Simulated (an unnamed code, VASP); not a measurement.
# SiO2 (P4_2/mnm) in two plane-wave programs, part 2 of 2

One calculation is typed for both programs; each brings its own data sets. How far apart do they land? Of the first pair: The structure shown is the start of the unnamed-code relaxation below; VASP solves that cell, so the two are compared at the walk's first step.

VASP 6.6.1 and the unnamed code.

So far: The starting structure; the unnamed code: relaxation, HSE06.

### 3. VASP: single point, HSE06, start cell, pair 1

Level of this step: HSE06; plane waves and PAW (Si, O) (VASP).

The same cell, functional and mesh now go to VASP, with its own data sets.

Lines of VASP's logs that name or quote its potential files are left out.

The run reads the wave functions of an earlier VASP run, which isn't shown here.

Contents of INCAR:

```
SYSTEM = SiO2
PREC = Accurate
ENCUT = 520
EDIFF = 1E-06
NELM = 100
ISMEAR = 0
SIGMA = 0.01
LREAL = .FALSE.
ALGO = Normal
LHFCALC = .TRUE.
AEXX = 0.25
GGA = PE
HFSCREEN = 0.208
LASPH = .TRUE.
NBANDS = 44
PRECFOCK = Fast
LORBIT = 11
LWAVE = .FALSE.
LCHARG = .FALSE.
ISIF = 2
```

Contents of POSCAR:

```
SiO2
1.0
    0.0000000000      4.1847953600      2.6684047500
    4.1847953600      0.0000000000      2.6684047500
    4.1847953600      4.1847953600      0.0000000000
Si O
4 8
Direct
    0.0000000000      0.0000000000      0.0000000000
    0.5000000468      0.5000000468      0.4999998671
    0.2499999297      0.2499999297      0.2500001467
    0.7499999766      0.7499999766      0.7500000139
    0.0000000000      0.0000000000      0.3061029011
    0.5000000468      0.5000000468      0.8061030071
    0.0000000000      0.0000000000      0.6938970129
    0.5000000468      0.5000000468      0.1938969661
    0.0561028738      0.4438969857      0.7500001037
    0.5561029206      0.9438970325      0.2500000569
    0.4438969857      0.0561028738      0.7500001037
    0.9438970325      0.5561029206      0.2500000569
```

Contents of KPOINTS:

```
Automatic mesh
0
Gamma
2 2 2
0 0 0
```

The projector-augmented-wave data sets are Si and O (PBE family, release 64).

Run with:

```sh
export OMP_NUM_THREADS=3
mpirun -np 1 vasp_std
```

Numbers of over 12 decimals in the logs are rounded to 6 here.

Output:

```text
[banner, memory and clock lines left out]
running    1 mpi-ranks, on    1 nodes
 distrk:  each k-point on    1 cores,    1 groups
 distr:  one band on    1 cores,    1 groups
 Offloading initialized ...    1 GPUs detected
 POSCAR found type information on POSCAR SiO
 POSCAR found :  2 types and      12 ions
 LDA part: xc-table for (Slater+PW92), standard interpolation
 found WAVECAR, reading the header
 POSCAR, INCAR and KPOINTS ok, starting setup
 FFT: planning ... GRIDC
 FFT: planning ... GRID_SOFT
 FFT: planning ... GRID
 reading WAVECAR
 the WAVECAR file was read successfully
 initial charge from wavefunction
 entering main loop
       N       E                     dE             d eps       ncg     rms          rms(c)
DAV:   1    -0.114524209584E+03   -0.11452E+03   -0.19226E+00   396   0.813E+00    0.530E+00
DAV:   2    -0.114536678703E+03   -0.12469E-01   -0.62772E-02   420   0.120E+00    0.430E+00
DAV:   3    -0.114530862970E+03    0.58157E-02   -0.37411E-03   420   0.293E-01    0.256E+00
DAV:   4    -0.114529392427E+03    0.14705E-02   -0.15088E-03   396   0.168E-01    0.144E+00
DAV:   5    -0.114528987343E+03    0.40508E-03   -0.26235E-04   408   0.818E-02    0.806E-01
DAV:   6    -0.114528856212E+03    0.13113E-03   -0.76811E-05   396   0.507E-02    0.454E-01
DAV:   7    -0.114528818166E+03    0.38046E-04   -0.23910E-05   408   0.297E-02    0.255E-01
DAV:   8    -0.114528807132E+03    0.11033E-04   -0.63132E-06   404   0.154E-02    0.143E-01
DAV:   9    -0.114528804105E+03    0.30277E-05   -0.17453E-06   280   0.818E-03    0.814E-02
DAV:  10    -0.114528803439E+03    0.66531E-06   -0.72919E-07   224   0.552E-03
   1 F= -.11452880E+03 E0= -.11452880E+03  d E =-.311542E-29
```

From OUTCAR (step 3):

```text
ion  position               nearest neighbor table
   1  0.000  0.000  0.000-   9 1.76  11 1.76  10 1.76  12 1.76   5 1.81   7 1.81   2 2.67   2 2.67

  LATTYP: Found a body centered tetragonal cell.
 ALAT       =     5.9181943539
 C/A-ratio  =     0.9017631360

 Subroutine GETGRP returns: Found 16 space group operations
 (whereof  8 operations were pure point group operations)

The static configuration has the point symmetry D_2h.
 The point group associated with its full space group is D_4h.

 Found      4 irreducible k-points:

   k-points           NKPTS =      4   k-points in BZ     NKDIM =      8   number of bands    NBANDS=     44

   dimension x,y,z NGX =    40 NGY =   40 NGZ =   48
   dimension x,y,z NGXF=    80 NGYF=   80 NGZF=   96

   ENCUT  =  520.0 eV  38.22 Ry    6.18 a.u.   9.23  9.23 11.00*2*pi/ulx,y,z

   NELECT =      64.0000    total number of electrons

 k-points in reciprocal lattice and weights: Automatic mesh
   0.00000000  0.00000000  0.00000000       0.125
   0.50000000  0.00000000  0.00000000       0.500
   0.50000000  0.50000000  0.00000000       0.125
   0.50000000  0.00000000  0.50000000       0.250

  exchange ACFDT corr.  =         0.00000000  see jH, gK, PRB 81, 115126

 average (electrostatic) potential at core
       1 -77.7571       2 -77.7571       3 -77.7571       4 -77.7571       5 -60.6610
       6 -60.6610       7 -60.6610       8 -60.6610       9 -60.6610      10 -60.6610
      11 -60.6610      12 -60.6610

 E-fermi :   6.8806

 k-point     1 :       0.0000    0.0000    0.0000
  band No.  band energies     occupation
    ...
     28       5.1456      2.00000
     29       5.1457      2.00000
     30       5.9801      2.00000
     31       5.9801      2.00000
     32       6.8027      2.00000
     33      14.4752      0.00000
     34      15.5422      0.00000
     35      16.0995      0.00000
     36      16.0995      0.00000
     37      17.4021      0.00000
    ...

 k-point     2 :       0.5000    0.0000    0.0000
  band No.  band energies     occupation
    ...
     28       4.7833      2.00000
     29       5.1033      2.00000
     30       5.1033      2.00000
     31       5.8484      2.00000
     32       5.8484      2.00000
     33      16.9084      0.00000
     34      16.9084      0.00000
     35      18.4264      0.00000
     36      18.4264      0.00000
     37      19.7098      0.00000
    ...

 k-point     3 :       0.5000    0.5000    0.0000
  band No.  band energies     occupation
    ...
     28       3.9752      2.00000
     29       4.1109      2.00000
     30       4.1109      2.00000
     31       4.3907      2.00000
     32       4.3907      2.00000
     33      16.3828      0.00000
     34      16.3828      0.00000
     35      18.1605      0.00000
     36      18.1605      0.00000
     37      19.0597      0.00000
    ...

  Total       -1.0513930     -1.0513930     -1.3285641      0.0000000      0.0000000      0.0000000
  in kB      -18.0237641    -18.0237641    -22.7752382      0.0000000      0.0000000      0.0000000
  external PRESSURE =     -19.6075888 kB  Pullay stress =       0.0000000 kB

  energy-cutoff  :      520.00
  volume of cell :       93.46
      direct lattice vectors                 reciprocal lattice vectors
     0.000000000  4.184795360  2.668404750    -0.119480155  0.119480155  0.187377871
     4.184795360  0.000000000  2.668404750     0.119480155 -0.119480155  0.187377871
     4.184795360  4.184795360  0.000000000     0.119480155  0.119480155 -0.187377871

 POSITION                                       TOTAL-FORCE (eV/Angst)
 -----------------------------------------------------------------------------------
      0.00000      0.00000      0.00000        -0.000000      0.000000      0.000000
      4.18479      4.18479      2.66840        -0.000000     -0.000000      0.000000
      2.09240      2.09240      1.33420        -0.000000     -0.000000      0.000000
      6.27719      6.27719      4.00261        -0.000000      0.000000      0.000000
      1.28098      1.28098      0.00000         0.079773      0.079773     -0.000000
      5.46577      5.46577      2.66840         0.079773      0.079773      0.000000
      2.90382      2.90382      0.00000        -0.079773     -0.079773     -0.000000
      2.90382      2.90382      2.66840        -0.079773     -0.079773     -0.000000
      4.99622      3.37338      1.33420        -0.079773      0.079773      0.000000
      4.99622      3.37338      4.00261        -0.079773      0.079773      0.000000
      3.37338      4.99622      1.33420         0.079773     -0.079773      0.000000
      3.37338      4.99622      4.00261         0.079773     -0.079773      0.000000
 -----------------------------------------------------------------------------------
    total drift:                               -0.001250     -0.001240      0.000315

  FREE ENERGIE OF THE ION-ELECTRON SYSTEM (eV)
  ---------------------------------------------------
  free  energy   TOTEN  =      -114.5288034392 eV

  energy  without entropy=     -114.5288034392  energy(sigma->0) =     -114.52880344

 total charge
# of ion       s       p       d       tot
------------------------------------------
    1        0.585   0.875   0.000   1.460
    2        0.585   0.875   0.000   1.460
    3        0.585   0.875   0.000   1.460
    4        0.585   0.875   0.000   1.460
    5        1.555   3.718   0.000   5.273
    6        1.555   3.718   0.000   5.273
    7        1.555   3.718   0.000   5.273
    8        1.555   3.718   0.000   5.273
    9        1.555   3.718   0.000   5.273
   10        1.555   3.718   0.000   5.273
   11        1.555   3.718   0.000   5.273
   12        1.555   3.718   0.000   5.273
--------------------------------------------------
tot         14.777  33.247   0.000  48.024

[... 1 further part left out ...]
```

The run ends at a pressure of -1.96 GPa, with forces up to 0.11 eV/Å.

### 4. Comparison

Known differences besides the potentials themselves: exact exchange at q = 0 is treated differently, which shows on coarse meshes; VASP keeps PBE cores, the unnamed code makes them for the functional; fixed occupations in the unnamed code, narrow Gaussian smearing in VASP; the cutoff is 420 eV in the unnamed code and 520 eV in VASP; VASP takes a coarser grid for exact exchange (PRECFOCK = Fast). Total energies have different zeros and are not compared.

Forces on 7 of the 12 atoms, those with the largest forces and the largest differences (eV/Å; atoms numbered as in POSCAR):

| atom | unnamed code x, y, z | VASP x, y, z |
| --- | --- | --- |
| O5 | 0.091, 0.091, 0.000 | 0.080, 0.080, 0.000 |
| O6 | 0.091, 0.091, 0.000 | 0.080, 0.080, 0.000 |
| O7 | -0.091, -0.091, 0.000 | -0.080, -0.080, 0.000 |
| O8 | -0.091, -0.091, 0.000 | -0.080, -0.080, 0.000 |
| O10 | -0.091, 0.091, 0.000 | -0.080, 0.080, 0.000 |
| O11 | 0.091, -0.091, 0.000 | 0.080, -0.080, 0.000 |
| O12 | 0.091, -0.091, 0.000 | 0.080, -0.080, 0.000 |

The forces differ by 7.4 meV/Å r.m.s., which is 13.9 % of the r.m.s. force of 0.053 eV/Å (both taken over all components).

### 5. The unnamed code: relaxation, HSE06

This run makes the geometry at which the two programs are then compared.

The structure compared here is the end of the unnamed-code relaxation.

This is the run of step 2 again, met here at its other cell.

### 6. VASP: single point, HSE06, relaxed atoms in a fixed cell, pair 2

The same cell, functional and mesh now go to VASP, with its own data sets.

The run reads the wave functions of an earlier VASP run, which isn't shown here.

INCAR is that of step 3.

Contents of POSCAR:

```
SiO2
1.0
    0.0000000000      4.1847953600      2.6684047500
    4.1847953600      0.0000000000      2.6684047500
    4.1847953600      4.1847953600      0.0000000000
Si O
4 8
Direct
    0.0000000000      0.0000000000      0.0000000000
    0.5000000000      0.5000000000      0.5000000000
    0.2500000000      0.2500000000      0.2500000000
    0.7500000000      0.7500000000      0.7500000000
    0.0000000000      0.0000000000      0.3067567727
    0.5000000000      0.5000000000      0.8067567727
    0.0000000000      0.0000000000      0.6932432273
    0.5000000000      0.5000000000      0.1932432273
    0.0567567727      0.4432432273      0.7500000000
    0.5567567727      0.9432432273      0.2500000000
    0.4432432273      0.0567567727      0.7500000000
    0.9432432273      0.5567567727      0.2500000000
```

KPOINTS is that of step 3.

Output:

```text
[... set-up lines as in an earlier step ...]
 entering main loop
       N       E                     dE             d eps       ncg     rms          rms(c)
DAV:   1    -0.114525664223E+03   -0.11453E+03   -0.19212E+00   388   0.812E+00    0.530E+00
DAV:   2    -0.114538138356E+03   -0.12474E-01   -0.62609E-02   420   0.120E+00    0.431E+00
DAV:   3    -0.114532336572E+03    0.58018E-02   -0.37254E-03   420   0.293E-01    0.256E+00
DAV:   4    -0.114530869746E+03    0.14668E-02   -0.15010E-03   396   0.168E-01    0.144E+00
[...]
DAV:   8    -0.114530284159E+03    0.11061E-04   -0.62886E-06   404   0.153E-02    0.143E-01
DAV:   9    -0.114530281101E+03    0.30585E-05   -0.17499E-06   280   0.826E-03    0.815E-02
DAV:  10    -0.114530280394E+03    0.70656E-06   -0.75482E-07   224   0.561E-03
   1 F= -.11453028E+03 E0= -.11453028E+03  d E =-.780500E-21
```

OUTCAR, selected parts (step 6):

```text
  Total       -0.7215436     -0.7215436     -1.3177262      0.0000000      0.0000000      0.0000000
  in kB      -12.3692402    -12.3692402    -22.5894469      0.0000000      0.0000000      0.0000000
  external PRESSURE =     -15.7759757 kB  Pullay stress =       0.0000000 kB

 POSITION                                       TOTAL-FORCE (eV/Angst)
 -----------------------------------------------------------------------------------
      0.00000      0.00000      0.00000         0.000000      0.000000     -0.000000
      4.18480      4.18480      2.66840         0.000000      0.000000     -0.000000
      2.09240      2.09240      1.33420         0.000000      0.000000     -0.000000
      6.27719      6.27719      4.00261         0.000000     -0.000000     -0.000000
      1.28371      1.28371      0.00000        -0.012810     -0.012810      0.000000
      5.46851      5.46851      2.66840        -0.012810     -0.012810     -0.000000
      2.90108      2.90108      0.00000         0.012810      0.012810      0.000000
      2.90108      2.90108      2.66840         0.012810      0.012810      0.000000
      4.99348      3.37611      1.33420         0.012810     -0.012810     -0.000000
      4.99348      3.37611      4.00261         0.012810     -0.012810     -0.000000
      3.37611      4.99348      1.33420        -0.012810      0.012810     -0.000000
      3.37611      4.99348      4.00261        -0.012810      0.012810     -0.000000
 -----------------------------------------------------------------------------------
    total drift:                                0.000003     -0.000000     -0.000017

  FREE ENERGIE OF THE ION-ELECTRON SYSTEM (eV)
  ---------------------------------------------------
  free  energy   TOTEN  =      -114.5302803940 eV

  energy  without entropy=     -114.5302803940  energy(sigma->0) =     -114.53028039

[... 2 parts as in an earlier step ...]

[... 1 further part left out ...]
[key lines of the parts left out:]
E-fermi :   6.8577
```

The run ends at a pressure of -1.58 GPa, with forces up to 0.018 eV/Å.

### 7. Side by side

Compared:

| quantity | unnamed code | VASP | difference |
| --- | --- | --- | --- |
| gap on the k mesh (eV) | 7.709 | 7.699 | +0.010 |

The largest component of a force difference here is 12 meV/Å. A gap on the mesh is an upper bound, since the band edges may lie between its points.

### 8. Summary of results

```json
{
 "r.m.s. force difference (single point, HSE06, start cell, pair 1)": "7.4 meV/Å",
 "difference in gap on the k mesh (single point, HSE06, relaxed atoms in a fixed cell, pair 2)": "0.0097 eV",
 "r.m.s. force difference (single point, HSE06, relaxed atoms in a fixed cell, pair 2)": "8.2 meV/Å"
}
```

**Reading.** The r.m.s. force difference is 8.2 meV/Å (single point, HSE06, relaxed atoms in a fixed cell, pair 2), within the 12 meV/Å picked in this series as the mark of a large difference. How closely two codes agree says nothing of how well the functional describes the real material.

[Lines on the potential files, build, host, timing and source positions are cut from VASP's logs without a mark.]

[Logs are printed without paths, hosts, clocks, repeated set-up lines and the standing remarks that a program may print on its own settings, such as how far it seeks lower states.]

[Hosts, paths, dates, database ids (printed as entryN), source tags and the programs' standing remarks are cut or masked in the printed files.]

[VASP runs that did not converge can be left out without a line of their own.]
